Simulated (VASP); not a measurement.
A hop in Cu (fcc): Ag adatom between hollow sites of the close-packed face, in a supercell of 28 atoms. Nudged elastic band with 3 images between relaxed ends, without a climbing image, so the barrier is a lower bound. Computed with PBE GGA, VASP's PBE PAW potentials (set 64) (plane waves; VASP). Settings: PREC = Normal, LREAL = Auto, ISYM = 0, 400 eV cut-off, 2×2×1 Monkhorst-Pack mesh, first-order Methfessel-Paxton smearing of 0.10 eV, potentials Cu Ag.

The cell holds a wide vacuum, so values per volume refer to the whole cell.

First end (POSCAR):

```
AgCu27
1.0
     7.703582    0.000000    0.000000
     3.851791    6.671497    0.000000
     0.000000    0.000000   20.373341
Cu Ag
27 1
Direct
     0.111140    0.111140    0.449510
     0.444323    0.110176    0.448546
     0.778658    0.110253    0.448545
     0.110176    0.444323    0.448546
     0.444446    0.444446    0.446463
     0.778751    0.444514    0.448548
     0.110253    0.778658    0.448545
     0.444514    0.778751    0.448548
     0.777737    0.777737    0.450672
     0.888014    0.222735    0.550797
     0.222718    0.222718    0.550807
     0.555617    0.222006    0.549426
     0.888880    0.555571    0.552231
     0.222006    0.555617    0.549426
     0.555705    0.555705    0.549449
     0.888814    0.888814    0.552223
     0.222736    0.888014    0.550797
     0.555571    0.888880    0.552231
     0.000092    0.000092    0.652814
     0.333402    0.000050    0.652861
     0.666335    0.000525    0.654606
     0.000050    0.333402    0.652861
     0.331780    0.331780    0.651929
     0.669801    0.331639    0.651904
     0.000525    0.666335    0.654606
     0.331639    0.669801    0.651904
     0.666324    0.666324    0.654602
     0.444439    0.444439    0.755071
```

Last end:

```
AgCu27
1.0
     7.703582    0.000000    0.000000
     3.851791    6.671497    0.000000
     0.000000    0.000000   20.373341
Cu Ag
27 1
Direct
     0.111740    0.111740    0.449337
     0.443181    0.111735    0.449371
     0.777896    0.110738    0.449466
     0.111735    0.443181    0.449371
     0.443538    0.443538    0.446965
     0.779584    0.443577    0.446957
     0.110738    0.777896    0.449466
     0.443577    0.779584    0.446957
     0.777942    0.777942    0.449472
     0.888281    0.223398    0.550817
     0.222306    0.222306    0.553020
     0.554939    0.223424    0.550831
     0.888257    0.554946    0.550804
     0.223424    0.554939    0.550831
     0.555564    0.555564    0.547635
     0.888776    0.888776    0.551377
     0.223398    0.888281    0.550817
     0.554946    0.888257    0.550804
     0.000251    0.000251    0.652546
     0.333696   -0.000534    0.654651
     0.665934    0.000274    0.652596
    -0.000534    0.333696    0.654651
     0.333757    0.333757    0.654686
     0.667899    0.331020    0.652252
     0.000274    0.665934    0.652596
     0.331020    0.667899    0.652252
     0.667883    0.667883    0.652247
     0.555554    0.555555    0.755695
```

### Question
Predict the energy profile and the barrier.

### Answer

| image | path length (Å) | E − E(first end) (eV) |
|---|---|---|
| 0 | 0.00 | 0.000 |
| 1 | 0.38 | 0.014 |
| 2 | 0.76 | 0.032 |
| 3 | 1.15 | 0.015 |
| 4 | 1.53 | 0.001 |
The highest image is number 2 (counting the first end as 0), 0.76 Å along the path. The barrier is 0.03 eV forward and 0.03 eV back; the ends differ by 0.00 eV.

The cell is a thin slab with vacuum, built from Cu (fcc): Ag adatom between hollow sites of the close-packed face.
